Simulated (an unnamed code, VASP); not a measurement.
# SiGe: VASP beside the unnamed code

One calculation is typed for both programs; each brings its own data sets and cutoff. How far apart do they land? The cell is generated by rule, not measured, and may not be a known phase. The cell is taken from a series of runs on this material, whose earlier steps may have relaxed or scaled it; both programs get it as it stands.

Program: the unnamed code. Level of theory: plane waves, with VASP 6.6.1 beside it; single point at LDA. Results are calculated unless marked as measured.

The structure was built from a prototype and need not be the compound's stable phase.

**1. The starting structure**

Symmetry: P4/nmm, No. 129, tetragonal system. The conventional cell has a = 4.503 Å, b = 4.503 Å, c = 3.184 Å, α = 90.00°, β = 90.00°, γ = 90.00°. Nearest to Ge lie 4 Si at 2.46 Å. Nearest to Si lie 4 Ge at 2.46 Å. Farther neighbours are not listed.

Coordinates:

```cif
data_structure
_symmetry_space_group_name_H-M 'P4/nmm:1'
_symmetry_Int_Tables_number 129
_cell_length_a 4.5028
_cell_length_b 4.5028
_cell_length_c 3.1840
_cell_angle_alpha 90.000
_cell_angle_beta 90.000
_cell_angle_gamma 90.000
_cell_volume 64.56
loop_
_atom_site_label
_atom_site_type_symbol
_atom_site_symmetry_multiplicity
_atom_site_Wyckoff_symbol
_atom_site_fract_x
_atom_site_fract_y
_atom_site_fract_z
_atom_site_occupancy
Ge1 Ge 2 a 0.50000 0.50000 0.00000 1
Si1 Si 2 c 0.00000 0.50000 0.31156 1
```

**2. VASP: single point, LDA**

With cell and atoms fixed, the geometry can't cause a difference; cores, projectors, grids and the points listed under the comparison can.

Lines of VASP's logs that name or quote its potential files are left out.

Input file INCAR:

```
SYSTEM = SiGe
PREC = Accurate
ENCUT = 500
EDIFF = 1E-06
NELM = 120
ISMEAR = 1
SIGMA = 0.15
LREAL = .FALSE.
ALGO = Normal
GGA = PW92
NBANDS = 24
LORBIT = 11
LWAVE = .FALSE.
LCHARG = .FALSE.
ISIF = 2
LASPH = .TRUE.
GGA_COMPAT = .FALSE.
KPAR = 2
```

Input file POSCAR:

```
SiGe
1.0
   -3.1839675854      0.0000000000      0.0000000000
    0.0000000000     -3.1839675854     -3.1839675854
    0.0000000000     -3.1839675854      3.1839675854
Ge Si
2 2
Direct
    0.0000000000      0.5000000000      0.5000000000
    0.0000000000      0.0000000000      0.0000000000
    0.3115558705      0.0000000000      0.5000000000
    0.6884441295      0.5000000000      0.0000000000
```

Input file KPOINTS:

```
Automatic mesh
0
Gamma
12 8 8
0 0 0
```

PAW data sets: Ge_d and Si (LDA family, release 64).

Command:

```sh
mpirun -np 2 vasp_std
```

Numbers of over 12 decimals in the logs are rounded to 6 here.

The program printed:

```text
[banner, memory and clock lines left out]
running    2 mpi-ranks, on    1 nodes
 distrk:  each k-point on    1 cores,    2 groups
 distr:  one band on    1 cores,    1 groups

 POSCAR found type information on POSCAR GeSi
 POSCAR found :  2 types and       4 ions
|                                                                             |
|               ----> ADVICE to this user running VASP <----                  |
|                                                                             |
|     You enforced a specific xc type in the INCAR file but a different       |
|     [... a line on the potential file left out ...]
|     I HOPE YOU KNOW WHAT YOU ARE DOING!                                     |
|                                                                             |

 LDA part: xc-table for (Slater(with rela. corr.)+PW92), standard interpolation
 POSCAR, INCAR and KPOINTS ok, starting setup
 FFT: planning ... GRIDC
 FFT: planning ... GRID_SOFT
 FFT: planning ... GRID
 WAVECAR not read
 entering main loop
       N       E                     dE             d eps       ncg     rms          rms(c)
DAV:   1     0.245700325400E+03    0.24570E+03   -0.17548E+04  5880   0.341E+03
DAV:   2     0.160697425275E+02   -0.22963E+03   -0.22321E+03  5128   0.684E+02
DAV:   3    -0.195031849171E+02   -0.35573E+02   -0.35283E+02  6240   0.151E+02
DAV:   4    -0.206615538084E+02   -0.11584E+01   -0.11574E+01  5920   0.303E+01
DAV:   5    -0.206868883463E+02   -0.25335E-01   -0.25332E-01  6496   0.498E+00    0.498E+00
DAV:   6    -0.205436658147E+02    0.14322E+00   -0.11414E-01  7080   0.334E+00    0.279E+00
DAV:   7    -0.204928664899E+02    0.50799E-01   -0.11207E-01  7000   0.254E+00    0.298E-01
DAV:   8    -0.204917336599E+02    0.11328E-02   -0.14990E-02  6152   0.132E+00    0.142E-01
DAV:   9    -0.204916884469E+02    0.45213E-04   -0.67263E-04  7128   0.375E-01    0.682E-02
DAV:  10    -0.204916764804E+02    0.11966E-04   -0.79951E-05  7488   0.110E-01    0.184E-02
DAV:  11    -0.204916754870E+02    0.99339E-06   -0.11823E-05  7096   0.453E-02    0.445E-03
DAV:  12    -0.204916752686E+02    0.21844E-06   -0.10216E-06  3696   0.159E-02
   1 F= -.20491675E+02 E0= -.20492442E+02  d E =0.229903E-02
```

OUTCAR, selected parts (step 2):

```text
ion  position               nearest neighbor table
   1  0.000  0.500  0.500-   3 2.46   4 2.46   4 2.46   3 2.46
   2  0.000  0.000  0.000-   3 2.46   4 2.46   3 2.46   4 2.46
   3  0.312  0.000  0.500-   1 2.46   2 2.46   2 2.46   1 2.46
   4  0.688  0.500  0.000-   1 2.46   2 2.46   1 2.46   2 2.46

  LATTYP: Found a simple tetragonal cell.
 ALAT       =     4.5028101414
 C/A-ratio  =     0.7071067812

 Subroutine GETGRP returns: Found 16 space group operations
 (whereof  8 operations were pure point group operations)

The static configuration has the point symmetry D_2d.
 The point group associated with its full space group is D_4h.

 Found    105 irreducible k-points:

   k-points           NKPTS =    105   k-points in BZ     NKDIM =    105   number of bands    NBANDS=     24

   dimension x,y,z NGX =    24 NGY =   36 NGZ =   36
   dimension x,y,z NGXF=    48 NGYF=   72 NGZF=   72

   ENCUT  =  500.0 eV  36.75 Ry    6.06 a.u.   5.81  8.21  8.21*2*pi/ulx,y,z

   NELECT =      36.0000    total number of electrons

 k-points in reciprocal lattice and weights: Automatic mesh
   0.00000000  0.00000000  0.00000000       0.001
   0.08333333  0.00000000  0.00000000       0.003
   0.16666667  0.00000000  0.00000000       0.003
   0.25000000  0.00000000  0.00000000       0.003
   0.33333333  0.00000000  0.00000000       0.003
   0.41666667  0.00000000  0.00000000       0.003
   0.50000000  0.00000000  0.00000000       0.001
   0.00000000  0.12500000  0.00000000       0.005
   0.08333333  0.12500000  0.00000000       0.010
[...]
0.41666667  0.50000000  0.50000000       0.003
   0.50000000  0.50000000  0.50000000       0.001

 average (electrostatic) potential at core
       1 -71.7958       2 -71.7958       3 -82.9341       4 -82.9341

 E-fermi :   8.2706

 k-point     1 :       0.0000    0.0000    0.0000
  band No.  band energies     occupation
    ...
     14       2.0994      2.00000
     15       2.0994      2.00000
     16       7.3220      2.00000
     17       7.3220      2.00000
     18       7.9140      2.00394
     19       9.0220     -0.00000
     20      10.3845     -0.00000
     21      11.8455      0.00000
     22      13.1613      0.00000
     23      13.6729      0.00000
    ...

 k-point     2 :       0.0833    0.0000    0.0000
  band No.  band energies     occupation
    ...
     14       2.1916      2.00000
     15       2.1916      2.00000
     16       6.7866      2.00000
     17       7.3829      2.00000
     18       7.3829      2.00000
     19       9.1039     -0.00000
     20      11.4012      0.00000
     21      11.9404      0.00000
     22      12.4144      0.00000
     23      13.0718      0.00000
    ...

 k-point     3 :       0.1667    0.0000    0.0000
  band No.  band energies     occupation
    ...
     14       2.4647      2.00000
     15       2.4647      2.00000
     16       5.1649      2.00000
     17       7.5423      2.00000
     18       7.5423      2.00000
     19       9.3488     -0.00000
     20      10.8829     -0.00000
     21      10.9617     -0.00000
     22      12.2252      0.00000
     23      13.0707      0.00000
    ...

  Total       -0.8337119      4.4268282      4.4268282      0.0000000      0.0000000     -0.0000000
  in kB      -20.6914391    109.8670191    109.8670191      0.0000000      0.0000000     -0.0000000
  external PRESSURE =      66.3475330 kB  Pullay stress =       0.0000000 kB

  energy-cutoff  :      500.00
  volume of cell :       64.56
      direct lattice vectors                 reciprocal lattice vectors
    -3.183967585  0.000000000  0.000000000    -0.314073549  0.000000000  0.000000000
     0.000000000 -3.183967585 -3.183967585     0.000000000 -0.157036775 -0.157036775
     0.000000000 -3.183967585  3.183967585     0.000000000 -0.157036775  0.157036775

 POSITION                                       TOTAL-FORCE (eV/Angst)
 -----------------------------------------------------------------------------------
      0.00000     -3.18397      0.00000         0.000000      0.000000      0.000000
      0.00000      0.00000      0.00000         0.000000      0.000000      0.000000
     -0.99198     -1.59198      1.59198        -0.506724     -0.000000     -0.000000
     -2.19198     -1.59198     -1.59198         0.506724      0.000000      0.000000
 -----------------------------------------------------------------------------------
    total drift:                               -0.000000     -0.000000      0.000000

  FREE ENERGIE OF THE ION-ELECTRON SYSTEM (eV)
  ---------------------------------------------------
  free  energy   TOTEN  =       -20.4916752686 eV

  energy  without entropy=      -20.4939742964  energy(sigma->0) =      -20.49244161

 total charge
# of ion       s       p       d       tot
------------------------------------------
    1        1.220   1.141  10.075  12.435
    2        1.220   1.141  10.075  12.435
    3        0.835   0.799   0.000   1.634
    4        0.835   0.799   0.000   1.634
--------------------------------------------------
tot          4.109   3.879  20.150  28.138

[... 3 further parts left out ...]
```

The run ends at a pressure of 6.63 GPa, with forces up to 0.51 eV/Å.

**3. The unnamed code: single point, LDA**

The unnamed code runs on its default PAW (the set named soft_2) files.

The same cell, functional (in two slightly different forms), mesh and smearing now go to the unnamed code, which takes its cutoff from its data sets.

Input file input.yaml:

```yaml
crystal:
  lattice:
    - [-3.1839675854, 0.0, 0.0]
    - [0.0, -3.1839675854, -3.1839675854]
    - [0.0, -3.1839675854, 3.1839675854]
  atoms:
    - { symbol: Ge, position: [1.0, 0.5, 0.5] }
    - { symbol: Ge, position: [1.0, 0.0, 0.0] }
    - { symbol: Si, position: [0.3115558705, 0.0, 0.5] }
    - { symbol: Si, position: [0.6884441295, 0.5, 0.0] }
kpoints:
  mp_grid: { grid: [12, 8, 8] }
hamiltonian:
  xc: lda
scf:
  occupations: { method: methfessel_paxton, width: 0.15 }
output:
  forces: true
  stress: true
  eigenvalues: true
```

Command:

```sh
dft run input.yaml --threads 4 --pin off --max-ram 7168MiB --backend cpu --events-out ev --progress --plain --runs-dir out
```

The program printed:

```text
Engine: dft, aarch64-unknown-linux-gnu
Pseudopotentials: kind: paw
Pseudopotential: Ge, paw, valence charge 14, recommended cutoff 420 eV (normal), Ge.paw
Pseudopotential: Si, paw, valence charge 4, recommended cutoff 420 eV (normal), Si.paw
Functional definition: SPW92
  exchange = slater_x
  correlation = pw_c
Crystal: 4 atoms, lattice volume = 64.556 Å³
Basis set: ecut = 420 eV, 1243 PW (Γ)
Bands: 22, of which v1, the nominal top of the filled ones, is band 18 counted from 1 (17 counted from 0)
Symmetry: 16 space group operations
Space group: P4/nmm (ITA 129), of the structure as read, at distance tolerance 4.0e-5 Å
k-points: 105 of 768
Non-local potential: Ge, projectors of the file, l = 0: 2, l = 1: 2, l = 2: 3, l = 3: 1
Non-local potential: Si, projectors of the file, l = 0: 2, l = 1: 2, l = 2: 2
PAW form: soft (Blöchl's): semilocal exchange-correlation on the pseudo side does not see the compensation charge
PAW frozen core: Ge, regenerated for the run's functional, and the local potential with it (the file was generated under x = pbe(κ = 0.804, μ = 0.219515), c = pbe(β = 0.066725))
PAW frozen core: Si, regenerated for the run's functional, and the local potential with it (the file was generated under x = pbe(κ = 0.804, μ = 0.219515), c = pbe(β = 0.066725))
PAW one-centre angular grid: Ge, 590 points (default); XC on 64 Gauss nodes
PAW one-centre angular grid: Si, 110 points (default); XC on 64 Gauss nodes
Initial density: superposition of atomic densities (neutral atoms: chi_scale 0, normalization atom), corrected by the library's trained network
Initial wavefunctions: pseudopotential atomic-orbital guess
Functional: x = slater, c = lda
SCF iter   1: F=—  HF=-9646.946729 eV  |F-HF|=—  |Δ(HF+E_count)|=         —  Δρ=4.91e-3  dr2=1.25e-2  ethr=1.77e-3  ⟨swp⟩=5.1  Hψ=10371  notcnv=0
preconditioner: auto → Kerker (q_TF=auto, 2.475 Å⁻¹)  [metal: Δε(μ)=0.005 eV  Ē_g=18.687 eV  σ=0.150 eV  W_gap=0.03  n_scr=18 (ndim 8)  ℏωp=27.7 eV  f_vac=0.000  D(μ)=1.02/eV (n_scr^D=4)]
SCF iter   2: F=—  HF=-9646.941964 eV  |F-HF|=—  |Δ(HF+E_count)|=   4.76e-3  S|Δr|=    0.00e0  Δρ=2.96e-3  dr2=5.20e-3  ethr=3.48e-5  ⟨swp⟩=1.0  Hψ=3150  notcnv=0
SCF iter   3: F=—  HF=-9646.940138 eV  |F-HF|=—  |Δ(HF+E_count)|=   1.83e-3  S|Δr|=    0.00e0  Δρ=4.58e-4  dr2=1.10e-4  ethr=1.45e-5  ⟨swp⟩=2.1  Hψ=3099  notcnv=0
SCF iter   4: F=—  HF=-9646.940097 eV  |F-HF|=—  |Δ(HF+E_count)|=   4.18e-5  S|Δr|=    0.00e0  Δρ=1.69e-4  dr2=8.41e-6  ethr=3.05e-7  ⟨swp⟩=2.0  Hψ=4160  notcnv=0
SCF iter   5: F=—  HF=-9646.940084 eV  |F-HF|=—  |Δ(HF+E_count)|=   1.23e-5  S|Δr|=    0.00e0  Δρ=8.80e-5  dr2=3.08e-6  ethr=2.33e-8  ⟨swp⟩=2.0  Hψ=4168  notcnv=0
SCF iter   6: F=—  HF=-9646.940081 eV  |F-HF|=—  |Δ(HF+E_count)|=   3.52e-6  S|Δr|=    0.00e0  Δρ=3.10e-5  dr2=4.17e-7  ethr=8.54e-9  ⟨swp⟩=2.4  Hψ=3747  notcnv=0
SCF iter   7: F=-9646.940080 eV  HF=-9646.940080 eV  |F-HF|=2.77e-8  |Δ(HF+E_count)|=   3.98e-7  S|Δr|=    0.00e0  Δρ=6.14e-6  dr2=1.96e-8  ethr=2.78e-10  ⟨swp⟩=5.4  Hψ=10343  notcnv=0
SCF 1 converged in 7 iterations: F = -9646.940080 eV  dr2 = 1.96e-8
  greatest PAW one-centre occupation: 0.998 electrons in one spin orbital (limit 2), on the Ge atom at site 1 (counted from 0), in its partial waves of l = 2
SCF converged after 7 iterations
Stability not checked: this state was not tested for a lower state beside it, because cold or Methfessel-Paxton smearing, or corrected tetrahedra, fill the levels in a way that the test cannot read (fill_not_monotonic; see scf.lower_state_search)
Free energy (F): -9646.940080 eV
Harris-Foulkes:  -9646.940080 eV  (|F-HF|=2.77e-8)
Internal energy: -9646.942316 eV  (E = F + TS)
E sigma→0 (E₀):  -9646.940639 eV
Entropy (-TS):   0.002236 eV (0.559 meV/atom)
Fermi energy:    10.918895 eV
--- Per-component energies (eV) ---
  E_band       = -189.765172
  E_kinetic    = 309.023437
  E_local      = -4759.435534  (includes V_loc(G=0)·N_el)
  E_nonlocal   = 894.762082
  E_hartree    = 2113.642524
  E_xc         = -264.093525
  E_vxc        = -229.550776  (∫ρ·V_xc dr)
  E_paw        = -4850.275716  (= ΣΔE_a)
  E_vpaw       = -631.841025  (= ΣTr[D̂ρ^β])
  E_aug_tail   = 0.000592  (compensation charges beyond the density's cutoff)
  E_ewald      = -3094.551491
  E_core_change = 3.985314  (= ΣΔE_core)
  E_smearing   = 0.002236  (= −TS)
  E_closure    = -0.000000  (closes the sum)
  Σ components = -9646.940080   (vs F -9646.940080, Δ=0.00e0)
--- Forces (eV/Å), atoms counted from 1 ---
  atom   1  Ge     0.00000000    -0.00000000     0.00000000
  atom   2  Ge     0.00000000    -0.00000000    -0.00000000
  atom   3  Si    -0.50615177    -0.00000000    -0.00000000
  atom   4  Si     0.50615177     0.00000000    -0.00000000
  max |Σ_I F_I| component: 1.11e-16 eV/Å
--- Stress (GPa, compression-positive) ---
       -2.064809      -0.000000       0.000000
       -0.000000      10.925558       0.000000
        0.000000       0.000000      10.925558
  P = ⅓ Tr σ = 6.5954 GPa (65.954 kbar)
--- Band table (eV; the first three rows and the last of 105) ---
  k-point 0: bands = [... 14 lower, 4.7529, 9.9722, 9.9722, 10.5465, 11.6765, 13.0256, 14.4941, 15.8128]
  k-point 1: bands = [... 14 lower, 6.1930, 8.8410, 9.4753, 11.4042, 11.7953, 13.5590, 15.1559, 15.5400]
  k-point 2: bands = [... 14 lower, 7.5275, 8.1566, 8.4669, 12.0307, 12.1534, 14.4508, 15.2006, 15.3869]
  k-point 104: bands = [... 14 lower, 5.6291, 5.6291, 6.2836, 6.2836, 15.1298, 15.1298, 16.7939, 16.7939]
```

Elapsed: 1.9 s, on 4 threads of Arm Neoverse V2, shared host.

In the SCF lines HF is the Harris–Foulkes energy and dr2 the Hartree energy of the density residual, in eV; the loop may stop once dr2 is under the threshold and the program's other checks hold. Hψ counts applications of the Hamiltonian.

The run ends at a pressure of 6.60 GPa, with forces up to 0.51 eV/Å.

**4. Comparison**

Known differences besides the PAW data sets themselves: the cutoff is 420 eV in the unnamed code and 500 eV in VASP; the unnamed code makes its cores anew for this functional, VASP keeps those of its LDA data sets. Total energies have different zeros and are not compared.

Compared:

```
      quantity  unnamed  VASP  difference
pressure (GPa)    6.60  6.63       -0.04
```

Forces (eV/Å; atoms numbered as in POSCAR):

```
atom       unnamed x, y, z          VASP x, y, z
 Ge1   0.000, 0.000, 0.000   0.000, 0.000, 0.000
 Ge2   0.000, 0.000, 0.000   0.000, 0.000, 0.000
 Si3  -0.506, 0.000, 0.000  -0.507, 0.000, 0.000
 Si4   0.506, 0.000, 0.000   0.507, 0.000, 0.000
```

The forces differ by 0.2 meV/Å r.m.s., which is 0.1 % of the r.m.s. force of 0.21 eV/Å (both taken over all components).

**5. The unnamed code: single point, LDA**

With cell and atoms fixed, the geometry can't cause a difference; cores, projectors, grids and the points listed under the comparison can.

The cell is taken from a series of runs on this material, whose earlier steps may have relaxed or scaled it; both programs get it as it stands.

Input file input.yaml:

```yaml
crystal:
  lattice:
    - [-3.1839675854, 0.0, 3.1839675854]
    - [-3.1839675854, 3.1839675854, 0.0]
    - [-6.3679351708, -3.1839675854, -3.1839675854]
  atoms:
    - { symbol: Ge, position: [0.2530689295, 0.2530689295, 0.2407932116] }
    - { symbol: Ge, position: [-0.0030689295, -0.0030689295, 0.0092067884] }
    - { symbol: Ge, position: [0.7469310705, 0.7469310705, 0.7592067884] }
    - { symbol: Ge, position: [0.5030689295, 0.5030689295, 0.4907932116] }
    - { symbol: Si, position: [0.8686534343, 0.8686534343, 0.3940396971] }
    - { symbol: Si, position: [0.625, 0.625, 0.125] }
    - { symbol: Si, position: [0.3813465657, 0.3813465657, 0.8559603029] }
    - { symbol: Si, position: [0.125, 0.125, 0.625] }
kpoints:
  mp_grid: { grid: [9, 9, 8] }
hamiltonian:
  xc: lda
scf:
  occupations: { method: methfessel_paxton, width: 0.15 }
output:
  forces: true
  stress: true
  eigenvalues: true
```

The program printed:

```text
[...]
k-point 0: bands = [... 32 lower, 8.5631, 8.5632, 8.9143, 8.9155, 8.9478, 10.3522, 10.5650, 10.5759, ... 4 higher]
  k-point 1: bands = [... 32 lower, 8.3123, 8.3127, 9.2540, 9.2548, 9.6239, 9.8681, 10.4238, 10.4248, ... 4 higher]
  k-point 2: bands = [... 32 lower, 8.3131, 8.3720, 8.8803, 9.7964, 9.7971, 10.0499, 10.0507, 11.0949, ... 4 higher]
  k-point 184: bands = [... 32 lower, 8.8984, 9.0893, 11.8038, 12.1342, 12.2689, 12.2913, 12.4533, 12.5268, ... 4 higher]
[key lines of the parts left out:]
SCF converged after 7 iterations
Free energy (F): -19294.031207 eV
Fermi energy:    11.036155 eV
P = ⅓ Tr σ = 0.1704 GPa (1.704 kbar)
```

Wall time 17 s (4 threads of Arm Neoverse V2, shared host).

The run ends at a pressure of 0.17 GPa, with forces up to 0.17 eV/Å.

[end of part 1 of 2]

[Lines on the potential files, build, host, timing and source positions are cut from VASP's logs without a mark.]

[Logs are printed without paths, hosts, clocks, repeated set-up lines and the standing remarks that a program may print on its own settings, such as how far it seeks lower states.]

[Hosts, paths, dates, database ids (printed as entryN), source tags and the programs' standing remarks are cut or masked in the printed files.]
